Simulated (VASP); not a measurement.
Method: SCAN meta-GGA, VASP's PBE PAW potentials (set 64) (plane waves; VASP 6.6.1).

Input for VASP

POSCAR:
```
HgTe
1.0
  0.0000000000   3.2300000000   3.2300000000
  3.2300000000   0.0000000000   3.2300000000
  3.2300000000   3.2300000000   0.0000000000
Hg Te
1 1
Cartesian
  0.0000000000   0.0000000000   0.0000000000
  1.6150000000   1.6150000000   1.6150000000
```

**KPOINTS**
```
Automatic mesh
0
Gamma
7 7 7
0 0 0
```

**INCAR**
```
SYSTEM = HgTe
PREC = Accurate
ENCUT = 520
EDIFF = 1E-6
NELM = 100
ALGO = Normal
LREAL = .FALSE.
LASPH = .TRUE.
ISMEAR = 0
SIGMA = 0.05
METAGGA = SCAN
LMIXTAU = .TRUE.
LMAXMIX = 6
LWAVE = .FALSE.
LCHARG = .FALSE.
IBRION = 2
ISIF = 3
NSW = 60
EDIFFG = -0.01
```

POTCAR, in this order: Hg Te (PBE.64 set). Program: vasp_std.

Output of the run:

File OUTCAR:
```
 ion  position               nearest neighbor table
   1  0.000  0.000  0.000-   2 2.80   2 2.80   2 2.80   2 2.80
   2  0.250  0.250  0.250-   1 2.80   1 2.80   1 2.80   1 2.80
  LATTYP: Found a face centered cubic cell.
 ALAT       =     6.4600000000
 Subroutine PRICEL returns:
 Original cell was already a primitive cell.
 Subroutine GETGRP returns: Found 24 space group operations
The static configuration has the point symmetry T_d .
The dynamic configuration has the point symmetry T_d .
 Subroutine INISYM returns: Found 24 space group operations
 Subroutine IBZKPT returns following result:
 Found     20 irreducible k-points:

 Following reciprocal coordinates:
            Coordinates               Weight
  0.000000  0.000000  0.000000      1.000000
  0.142857  0.000000  0.000000      8.000000
  0.285714  0.000000  0.000000      8.000000
  0.428571  0.000000  0.000000      8.000000
  0.142857  0.142857  0.000000      6.000000
  0.285714  0.142857  0.000000     24.000000
  0.428571  0.142857  0.000000     24.000000
 -0.428571  0.142857  0.000000     24.000000
 -0.285714  0.142857  0.000000     24.000000
 -0.142857  0.142857  0.000000     12.000000
  0.285714  0.285714  0.000000      6.000000
  0.428571  0.285714  0.000000     24.000000
 -0.428571  0.285714  0.000000     24.000000
 -0.285714  0.285714  0.000000     12.000000
  0.428571  0.428571  0.000000      6.000000
 -0.428571  0.428571  0.000000     12.000000
  0.428571  0.285714  0.142857     24.000000
 -0.428571  0.285714  0.142857     48.000000
 -0.428571  0.428571  0.142857     24.000000
 -0.285714  0.428571  0.142857     24.000000
   k-points           NKPTS =     20   k-points in BZ     NKDIM =     20   number of bands    NBANDS=     13
   number of dos      NEDOS =    301   number of ions     NIONS =      2
   total plane-waves  NPLWV =  46656
   dimension x,y,z NGX =    36 NGY =   36 NGZ =   36
   dimension x,y,z NGXF=    72 NGYF=   72 NGZF=   72
   ions per type =               1   1
   PREC   = accura    normal or accurate (medium, high low for compatibility)
   ISTART =      0    job   : 0-new  1-cont  2-samecut
   ICHARG =      2    charge: 1-file 2-atom 10-const
   ISPIN  =      1    spin polarized calculation?
   LNONCOLLINEAR =      F non collinear calculations
   LSORBIT =      F    spin-orbit coupling
   INIWAV =      1    electr: 0-lowe 1-rand  2-diag
   ENCUT  =  520.0 eV  38.22 Ry    6.18 a.u.   8.49  8.49  8.49*2*pi/ulx,y,z
   NELM   =    100;   NELMIN=  2; NELMDL= -5     # of ELM steps
   EDIFF  = 0.1E-05   stopping-criterion for ELM
   LREAL  =      F    real-space projection
   NLSPLINE    = F    spline interpolate recip. space projectors
   LMAXMIX     =    6 max onsite mixed and CHGCAR
   VOSKOWN=      0    Vosko Wilk Nusair interpolation
   EDIFFG = -.1E-01   stopping-criterion for IOM
   NSW    =     60    number of steps for IOM
   NBLOCK =      1;   KBLOCK =     60    inner block; outer block
   IBRION =      2    ionic relax: 0-MD 1-quasi-New 2-CG
   NFREE  =      1    steps in history (QN), initial steepest desc. (CG)
   ISIF   =      3    stress and relaxation
   ISYM   =      2    0-nonsym 1-usesym 2-fastsym
   TEIN   =    0.0    initial temperature
   TEBEG  =    0.0;   TEEND  =   0.0 temperature during run
   SMASS  =  -3.00    Nose mass-parameter (am)
   PSTRESS=    0.0 pullay stress
   NELECT =      18.0000    total number of electrons
   EFERMI =   0.00;   METHOD = LEGACY
   ISMEAR =     0;   SIGMA  =   0.05  broadening in eV -4-tet -1-fermi 0-gaus
   IALGO  =     38    algorithm
   LDIAG  =      T    sub-space diagonalisation (order eigenvalues)
   IMIX   =      4    mixing-type and parameters
     AMIX     =   0.40;   BMIX     =  1.00
     AMIX_MAG =   1.60;   BMIX_MAG =  1.00
...
```

**OSZICAR**
```
       N       E                     dE             d eps       ncg     rms          rms(c)
DAV:   1     0.660701294160E+01    0.66070E+01   -0.84745E+03   520   0.124E+03
DAV:   2    -0.106358048221E+03   -0.11297E+03   -0.10717E+03   570   0.272E+02
DAV:   3    -0.111117271435E+03   -0.47592E+01   -0.47331E+01   615   0.589E+01
DAV:   4    -0.111161473839E+03   -0.44202E-01   -0.44192E-01   685   0.529E+00
DAV:   5    -0.111161745854E+03   -0.27201E-03   -0.27201E-03   630   0.353E-01    0.822E+00
DAV:   6    -0.105799318267E+03    0.53624E+01   -0.46862E+00   565   0.352E+01    0.836E+00
DAV:   7    -0.105657076155E+03    0.14224E+00   -0.48721E-01   525   0.102E+01    0.416E+00
DAV:   8    -0.105703860903E+03   -0.46785E-01   -0.22828E-01   520   0.641E+00    0.164E+00
DAV:   9    -0.105566529615E+03    0.13733E+00   -0.32936E-01   520   0.712E+00    0.558E-01
DAV:  10    -0.105604154146E+03   -0.37625E-01   -0.86424E-02   520   0.380E+00    0.357E-01
DAV:  11    -0.105691730090E+03   -0.87576E-01   -0.45935E-02   520   0.255E+00    0.303E-01
DAV:  12    -0.105694633102E+03   -0.29030E-02   -0.13581E-03   650   0.397E-01    0.225E-01
DAV:  13    -0.105689980827E+03    0.46523E-02   -0.23755E-03   520   0.639E-01    0.226E-01
DAV:  14    -0.105698704454E+03   -0.87236E-02   -0.28992E-02   520   0.210E+00    0.498E-01
DAV:  15    -0.105699558544E+03   -0.85409E-03   -0.24312E-03   540   0.710E-01    0.500E-01
DAV:  16    -0.105699526316E+03    0.32228E-04   -0.16362E-05   610   0.372E-02    0.512E-01
DAV:  17    -0.105699412057E+03    0.11426E-03   -0.24835E-04   520   0.206E-01    0.490E-01
DAV:  18    -0.105699172168E+03    0.23989E-03   -0.32621E-05   580   0.673E-02    0.471E-01
DAV:  19    -0.105699808143E+03   -0.63598E-03   -0.12380E-03   520   0.495E-01    0.257E-01
DAV:  20    -0.105699847373E+03   -0.39230E-04   -0.20066E-04   520   0.205E-01    0.202E-01
DAV:  21    -0.105699835229E+03    0.12144E-04   -0.25631E-05   550   0.604E-02    0.187E-01
DAV:  22    -0.105700201071E+03   -0.36584E-03   -0.72164E-04   530   0.264E-01    0.116E-01
DAV:  23    -0.105700201284E+03   -0.21294E-06   -0.77496E-05   575   0.118E-01    0.126E-01
DAV:  24    -0.105700203657E+03   -0.23733E-05   -0.11453E-05   535   0.359E-02    0.132E-01
DAV:  25    -0.105700209570E+03   -0.59126E-05   -0.39937E-06   520   0.257E-02    0.145E-01
DAV:  26    -0.105700208946E+03    0.62347E-06   -0.99028E-07   368   0.134E-02
   1 F= -.10570021E+03 E0= -.10570010E+03  d E =-.105700E+03
       N       E                     dE             d eps       ncg     rms          rms(c)
DAV:   1    -0.105756702579E+03   -0.56493E-01   -0.12346E+00   545   0.144E+01    0.198E+00
DAV:   2    -0.105706291325E+03    0.50411E-01   -0.15488E-01   520   0.606E+00    0.591E-01
DAV:   3    -0.105702068747E+03    0.42226E-02   -0.16786E-02   520   0.177E+00    0.574E-01
DAV:   4    -0.105701149311E+03    0.91944E-03   -0.14902E-02   520   0.167E+00    0.134E-01
DAV:   5    -0.105701240361E+03   -0.91051E-04   -0.67175E-03   520   0.119E+00    0.130E-01
DAV:   6    -0.105701343148E+03   -0.10279E-03   -0.40382E-04   530   0.236E-01    0.146E-01
DAV:   7    -0.105701320636E+03    0.22511E-04   -0.95769E-06   565   0.357E-02    0.126E-01
DAV:   8    -0.105701450654E+03   -0.13002E-03   -0.26820E-04   520   0.220E-01    0.623E-02
DAV:   9    -0.105701379522E+03    0.71132E-04   -0.53473E-05   520   0.856E-02    0.367E-02
DAV:  10    -0.105701383937E+03   -0.44152E-05   -0.18288E-06   506   0.153E-02    0.245E-02
DAV:  11    -0.105701375539E+03    0.83980E-05   -0.18369E-06   424   0.184E-02    0.957E-03
DAV:  12    -0.105701372544E+03    0.29951E-05   -0.16636E-05   540   0.496E-02    0.109E-02
DAV:  13    -0.105701373053E+03   -0.50941E-06   -0.29106E-07   370   0.589E-03
   2 F= -.10570137E+03 E0= -.10570126E+03  d E =-.116411E-02
       N       E                     dE             d eps       ncg     rms          rms(c)
DAV:   1    -0.105708424143E+03   -0.70516E-02   -0.15187E-01   545   0.502E+00    0.631E-01
DAV:   2    -0.105702248119E+03    0.61760E-02   -0.19918E-02   520   0.222E+00    0.193E-01
DAV:   3    -0.105701837889E+03    0.41023E-03   -0.20669E-03   520   0.610E-01    0.183E-01
DAV:   4    -0.105701771535E+03    0.66353E-04   -0.22295E-03   520   0.636E-01    0.420E-02
DAV:   5    -0.105701700793E+03    0.70743E-04   -0.78959E-04   520   0.390E-01    0.489E-02
DAV:   6    -0.105701710607E+03   -0.98143E-05   -0.39962E-05   540   0.728E-02    0.503E-02
DAV:   7    -0.105701701903E+03    0.87040E-05   -0.20960E-06   565   0.189E-02    0.429E-02
DAV:   8    -0.105701680431E+03    0.21472E-04   -0.45476E-05   520   0.950E-02    0.175E-02
DAV:   9    -0.105701676591E+03    0.38399E-05   -0.88040E-06   520   0.361E-02    0.179E-02
DAV:  10    -0.105701677500E+03   -0.90883E-06   -0.17012E-07   275   0.440E-03
   3 F= -.10570168E+03 E0= -.10570157E+03  d E =-.146855E-02
```

**OUTCAR**
```
------------------------ aborting loop because EDIFF is reached ----------------------------------------
  FORCE on cell =-STRESS in cart. coord.  units (eV):
  Direction    XX          YY          ZZ          XY          YZ          ZX
  --------------------------------------------------------------------------------------
  Total        0.0161136      0.0161136      0.0161136      0.0000000      0.0000000      0.0000000
  in kB        0.3783782      0.3783782      0.3783782      0.0000000      0.0000000      0.0000000
  external PRESSURE =       0.3783782 kB  Pullay stress =       0.0000000 kB
  volume of cell :       68.23
      direct lattice vectors                 reciprocal lattice vectors
     0.000000000  3.243261349  3.243261349    -0.154165806  0.154165806  0.154165806
     3.243261349 -0.000000000  3.243261349     0.154165806 -0.154165806  0.154165806
     3.243261349  3.243261349  0.000000000     0.154165806  0.154165806 -0.154165806
 POSITION                                       TOTAL-FORCE (eV/Angst)
 -----------------------------------------------------------------------------------
      3.24326     -0.00000      3.24326        -0.000000     -0.000000     -0.000000
      1.62163      1.62163      1.62163         0.000000      0.000000      0.000000
 -----------------------------------------------------------------------------------
    total drift:                                0.000004      0.000004      0.000004
  FREE ENERGIE OF THE ION-ELECTRON SYSTEM (eV)
  ---------------------------------------------------
  free  energy   TOTEN  =      -105.7016774999 eV

  energy  without entropy=     -105.7014526277  energy(sigma->0) =     -105.70156506

 reached required accuracy - stopping structural energy minimisation
```
(Selected blocks of OUTCAR.)

### CONTCAR
```
HgTe
   1.00000000000000
     0.0000000000000000    3.2432613491644382    3.2432613491644382
     3.2432613491644382   -0.0000000000000000    3.2432613491644382
     3.2432613491644382    3.2432613491644382    0.0000000000000000
  Hg              Te
     1     1
Direct
     0.0000000000000000    1.0000000000000000    0.0000000000000000
     0.2500000000000000    0.2500000000000000    0.2500000000000000
```

File OUTCAR:
```
 val. band max:        2.8094252315   @ k =   0.0000   0.0000   0.0000

 cond. band min:       3.4236014541   @ k =   0.4286   0.0000   0.0000


 Fermi energy:         2.8246341318

 k-point     1 :       0.0000    0.0000    0.0000
  band No.  band energies     occupation
      1      -9.6040      2.00000
      2      -4.8100      2.00000
      3      -4.8100      2.00000
      4      -4.8098      2.00000
      5      -4.2512      2.00000
      6      -4.2511      2.00000
      7       1.8538      2.00000
      8       2.8094      1.33365
      9       2.8094      1.33342
     10       2.8094      1.33293
     11       7.0570      0.00000
     12       7.0570      0.00000
     13       7.0570      0.00000

 k-point     2 :       0.1429    0.0000    0.0000
  band No.  band energies     occupation
      1      -9.4993      2.00000
      2      -4.7816      2.00000
      3      -4.7815      2.00000
      4      -4.7716      2.00000
      5      -4.2537      2.00000
      6      -4.2536      2.00000
      7       0.5549      2.00000
      8       2.5737      2.00000
      9       2.5738      2.00000
     10       3.4647      0.00000
     11       7.0591      0.00000
     12       7.3631      0.00000
     13       7.3631      0.00000

 k-point     3 :       0.2857    0.0000    0.0000
  band No.  band energies     occupation
      1      -9.2492      2.00000
      2      -4.7236      2.00000
      3      -4.7235      2.00000
      4      -4.5848      2.00000
      5      -4.2498      2.00000
      6      -4.2497      2.00000
      7      -1.2121      2.00000
      8       2.1244      2.00000
      9       2.1244      2.00000
     10       3.5542      0.00000
     11       7.8130      0.00000
     12       7.8130      0.00000
     13       8.2067      0.00000

 k-point     4 :       0.4286    0.0000    0.0000
  band No.  band energies     occupation
      1      -9.0321      2.00000
      2      -4.6858      2.00000
      3      -4.6857      2.00000
...
```

Unless said otherwise, spin-orbit coupling is left out, though it shifts the bands of the heavy elements here.

The compound is HgTe in the zinc blende structure. This run relaxes it. The band edges printed in OUTCAR don't enclose a gap: the threefold level at Γ (bands 8 to 10) is only partly filled, so the gap is zero in this run. Symmetry was kept, so distortions that lower it aren't found.
